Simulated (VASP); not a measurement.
# YSb (Fm-3m) in VASP: single point with r2SCAN

Aim: the single point of YSb with r2SCAN.

Everything below comes from runs of VASP 6.6.1. Logs are shortened: lines on timing, memory, paths and dates and some standing lists are left out, and cuts for length are marked.

## 1. The cell of the first run

The structure is cubic, space group Fm-3m (No. 225). The conventional cell has a = 6.324 Å, b = 6.324 Å, c = 6.324 Å, α = 90.00°, β = 90.00°, γ = 90.00°. Within 4.2 Å of Sb (site symmetry m-3m) lie 6 Y at 3.16 Å. Within 4.2 Å of Y (site symmetry m-3m) lie 6 Sb at 3.16 Å.

## 2. Single point, r2SCAN

The input, POSCAR:

```
YSb
1.0
    0.0000000000      3.1621760000      3.1621760000
    3.1621760000      0.0000000000      3.1621760000
    3.1621760000      3.1621760000      0.0000000000
Sb Y
1 1
Direct
    0.5000000000      0.5000000000      0.5000000000
    0.0000000000      0.0000000000      0.0000000000
```

The input, INCAR.step1:

```
PREC = Accurate
ENCUT = 550
ISMEAR = 0
SIGMA = 0.193
LREAL = F
LASPH = T
NELM = 120
NBANDS = 15
GGA = PE
ALGO = Normal
EDIFF = 1E-5
LWAVE = T
LCHARG = F
GGA_COMPAT = F
```

The input, INCAR.step2:

```
PREC = Accurate
ENCUT = 550
EDIFF = 1E-6
ISMEAR = 0
SIGMA = 0.193
LREAL = F
LASPH = T
NELM = 120
ALGO = Normal
ISIF = 2
LWAVE = F
LCHARG = F
METAGGA = R2SCAN
LMIXTAU = T
NBANDS = 15
ISTART = 1
GGA_COMPAT = F
```

The input, KPOINTS:

```
regular mesh
0
Gamma
  9 9 9
```

Potentials or basis: VASP PAW PBE potentials, release 64 (Sb, Y_sv).

On the command line:

```
cat potpaw_PBE.64/Sb/POTCAR potpaw_PBE.64/Y_sv/POTCAR > POTCAR
cp INCAR.step1 INCAR
mpirun -np 1 vasp_std > vasp.out
cp INCAR.step2 INCAR
mpirun -np 1 vasp_std > vasp.out
```

OUTCAR:

```text
PREC = Accurate
   ENCUT = 550
   EDIFF = 1E-6
   ISMEAR = 0
   LREAL = F
   LASPH = T
   NELM = 120
   ISIF = 2
   METAGGA = R2SCAN
   ISTART = 1

 ion  position               nearest neighbor table
   1  0.500  0.500  0.500-   2 3.16   2 3.16   2 3.16   2 3.16   2 3.16   2 3.16
   2  0.000  0.000  0.000-   1 3.16   1 3.16   1 3.16   1 3.16   1 3.16   1 3.16

  LATTYP: Found a face centered cubic cell.
 ALAT       =     6.3243520000

  Lattice vectors:

 A1 = (   0.0000000000,   3.1621760000,   3.1621760000)
 A2 = (   3.1621760000,   0.0000000000,   3.1621760000)
 A3 = (   3.1621760000,   3.1621760000,   0.0000000000)

Analysis of symmetry for initial positions (statically):
=====================================================================
 Subroutine PRICEL returns:
 Original cell was already a primitive cell.

 Routine SETGRP: Setting up the symmetry group for a
 face centered cubic supercell.

 Subroutine GETGRP returns: Found 48 space group operations
 (whereof 48 operations were pure point group operations)
 out of a pool of 48 trial point group operations.

The static configuration has the point symmetry O_h .

Analysis of symmetry for dynamics (positions and initial velocities):
=====================================================================
 Subroutine PRICEL returns:
 Original cell was already a primitive cell.

 Routine SETGRP: Setting up the symmetry group for a
 face centered cubic supercell.

 Subroutine GETGRP returns: Found 48 space group operations
 (whereof 48 operations were pure point group operations)
 out of a pool of 48 trial point group operations.

The dynamic configuration has the point symmetry O_h .

 Subroutine INISYM returns: Found 48 space group operations
 (whereof 48 operations are pure point group operations),
 and found     1 'primitive' translations

----------------------------------------------------------------------------------------

                                     Primitive cell

  volume of cell :      63.2395

  direct lattice vectors                    reciprocal lattice vectors
     0.000000000  3.162176000  3.162176000    -0.158118966  0.158118966  0.158118966
     3.162176000  0.000000000  3.162176000     0.158118966 -0.158118966  0.158118966
     3.162176000  3.162176000  0.000000000     0.158118966  0.158118966 -0.158118966

  length of vectors
     4.471992186  4.471992186  4.471992186     0.273870083  0.273870083  0.273870083

  position of ions in fractional coordinates (direct lattice)
     0.500000000  0.500000000  0.500000000
     0.000000000  0.000000000  0.000000000
[... 89 lines left out ...]
   NUPDOWN=      -1.0000    fix difference up-down
   EMIN   =  10.00;   EMAX   =-10.00  energy-range for DOS
   EFERMI =   0.00;   METHOD = LEGACY
   ISMEAR =     0;   SIGMA  =   0.19  broadening in eV -4-tet -1-fermi 0-gaus
   EFERMI_NEDOS =   21; number of points for ismear=-14 and -15
   IALGO  =     38    algorithm
   IMIX   =      4    mixing-type and parameters
     AMIX     =   0.40;   BMIX     =  1.00
     AMIX_MAG =   1.60;   BMIX_MAG =  1.00
  volume/ion in A,a.u.               =      31.62       213.38
  Fermi-wavevector in a.u.,A,eV,Ry     =   1.035425  1.956670 14.586883  1.072106
  Thomas-Fermi vector in A             =   2.169768
   LORBIT       =      0    0 simple, 1 ext, 2 COOP (PROOUT), +10 PAW based schemes
   METAGGA = R2SCAN    functional components
   LHFCALC =     F    Hartree Fock is set to
   AEXX    =    0.0000 exact exchange contribution
   IVDW    =     0    specifies the selected vdW correction
   LEPSILON=     F    determine dielectric tensor
   LRPA    =     F    only Hartree local field effects (RPA)
 non-spin polarized calculation
 Gauss-broadening in eV      SIGMA  =   0.19
  energy-cutoff  :      550.00
  volume of cell :       63.24
 maximum number of plane-waves:      1871
 NGX is ok and might be reduce to    36
   NGX = 17   NGY = 17   NGZ = 17

 number of electron      16.0000001 magnetization

 Free energy of the ion-electron system (eV)
  ---------------------------------------------------
  ext. energy  EPLUGINS =         0.00000000
  ---------------------------------------------------
  free energy    TOTEN  =       -48.76120870 eV

  energy without entropy =      -48.75766707  energy(sigma->0) =      -48.75943789

 E-fermi :   4.7016     XC(G=0):  -9.8549

 val. band max:        4.6058551662   @ k =   0.1111   0.1111   0.0000
 cond. band min:       4.7896707875   @ k =   0.3333   0.3333   0.0000
 fundamental gap:      0.1838156213
 Fermi energy:         4.7016482208

 k-point     1 :       0.0000    0.0000    0.0000
  band No.  band energies     occupation
      1     -40.1007      2.00000
      2     -19.3720      2.00000
      3     -19.3720      2.00000
      4     -19.3720      2.00000
      5      -5.4027      2.00000
      6       5.1621      0.00074
      7       5.1621      0.00074
      8       5.1621      0.00074
      9       5.9488      0.00000
     10       5.9488      0.00000
     11       5.9488      0.00000
     12       6.3642      0.00000
     13       6.3642      0.00000
     14       8.7547      0.00000
[... 401 lines left out ...]
      2     -19.4315      2.00000
      3     -19.3965      2.00000
      4     -19.3965      2.00000
      5      -4.3080      2.00000
      6       1.6027      2.00000
      7       3.7153      2.00000
      8       3.7153      2.00000
      9       4.5416      1.75914
     10       7.1098      0.00000
     11       7.8039      0.00000
     12       8.3052      0.00000
     13       8.3052      0.00000
     14       9.2782      0.00000
     15      14.2500      0.00000

 [... further k-points ...]

------------------------ aborting loop because EDIFF is reached ----------------------------------------

  FORCE on cell =-STRESS in cart. coord.  units (eV):
  Direction    XX          YY          ZZ          XY          YZ          ZX
  --------------------------------------------------------------------------------------
  -------------------------------------------------------------------------------------
  Total       -1.2138349     -1.2138349     -1.2138349      0.0000000      0.0000000      0.0000000
  in kB      -30.7526183    -30.7526183    -30.7526183      0.0000000      0.0000000      0.0000000
  external PRESSURE =     -30.7526183 kB  Pullay stress =       0.0000000 kB

 VOLUME and BASIS-vectors are now :
 -----------------------------------------------------------------------------
  energy-cutoff  :      550.00
  volume of cell :       63.24
      direct lattice vectors                 reciprocal lattice vectors
     0.000000000  3.162176000  3.162176000    -0.158118966  0.158118966  0.158118966
     3.162176000  0.000000000  3.162176000     0.158118966 -0.158118966  0.158118966
     3.162176000  3.162176000  0.000000000     0.158118966  0.158118966 -0.158118966

 POSITION                                       TOTAL-FORCE (eV/Angst)
 -----------------------------------------------------------------------------------
      3.16218      3.16218      3.16218        -0.000000     -0.000000     -0.000000
      0.00000      0.00000      0.00000         0.000000      0.000000      0.000000
 -----------------------------------------------------------------------------------
    total drift:                               -0.000000      0.000000      0.000000

  FREE ENERGIE OF THE ION-ELECTRON SYSTEM (eV)
  ---------------------------------------------------
  free  energy   TOTEN  =       -48.7612087015 eV

  energy  without entropy=      -48.7576670730  energy(sigma->0) =      -48.75943789
```

OUTCAR.step1:

```text
PREC = Accurate
   ENCUT = 550
   ISMEAR = 0
   LREAL = F
   LASPH = T
[... 653 lines left out ...]
 -----------------------------------------------------------------------------------
      3.16218      3.16218      3.16218        -0.000000      0.000000     -0.000000
      0.00000      0.00000      0.00000         0.000000     -0.000000      0.000000
 -----------------------------------------------------------------------------------
    total drift:                               -0.000000      0.000000      0.000000

  FREE ENERGIE OF THE ION-ELECTRON SYSTEM (eV)
  ---------------------------------------------------
  free  energy   TOTEN  =       -12.8842217665 eV

  energy  without entropy=      -12.8784981295  energy(sigma->0) =      -12.88135995
```

OSZICAR.step1:

```text
N       E                     dE             d eps       ncg     rms          rms(c)
DAV:   1     0.528195235968E+02    0.52820E+02   -0.73592E+03  1050   0.997E+02
DAV:   2    -0.106300455978E+02   -0.63450E+02   -0.59800E+02  1421   0.196E+02
DAV:   3    -0.136818627013E+02   -0.30518E+01   -0.30171E+01  1500   0.331E+01
DAV:   4    -0.137878056226E+02   -0.10594E+00   -0.10589E+00  1415   0.581E+00
DAV:   5    -0.137900266413E+02   -0.22210E-02   -0.22209E-02  1538   0.744E-01    0.221E+01
DAV:   6    -0.129582535520E+02    0.83177E+00   -0.94554E-01  1170   0.557E+00    0.166E+01
DAV:   7    -0.129075802232E+02    0.50673E-01   -0.58415E-01  1447   0.438E+00    0.480E+00
DAV:   8    -0.128887874390E+02    0.18793E-01   -0.15642E-01  1134   0.243E+00    0.471E-01
DAV:   9    -0.128842481257E+02    0.45393E-02   -0.16481E-02  1183   0.870E-01    0.240E-01
DAV:  10    -0.128841848814E+02    0.63244E-04   -0.98232E-04  1337   0.244E-01    0.240E-01
DAV:  11    -0.128842313511E+02   -0.46470E-04   -0.17684E-04  1367   0.113E-01    0.152E-01
DAV:  12    -0.128842217665E+02    0.95846E-05   -0.73307E-06  1012   0.246E-02
   1 F= -.12884222E+02 E0= -.12881360E+02  d E =-.572364E-02
```

It took 5.9 min on 1 thread of AMD EPYC 7R43 (Zen 3), shared host; peak memory 0.21 GiB.

What came out:

* Free energy: -48.7612 eV
* Pressure: -3.1 GPa
* Band gap on the k mesh: zero (bands 8 and 9 overlap by 0.62 eV)

Levels at points of the mesh, in eV from the Fermi level:
| k point | band 5 | band 6 | band 7 | band 8 | band 9 | band 10 | band 11 | band 12 |
| --- | --- | --- | --- | --- | --- | --- | --- | --- |
| (0.00, 0.00, 0.00) | -10.10 | 0.46 | 0.46 | 0.46 | 1.25 | 1.25 | 1.25 | 1.66 |

Caveat: the cell stands under tension; the PAW data sets were made with another functional, which shifts forces and pressure a little; spin-orbit coupling is left out, which moves the levels of the heavy elements.

The gap in the log of VASP goes by the Fermi energy; the results here count the filled bands.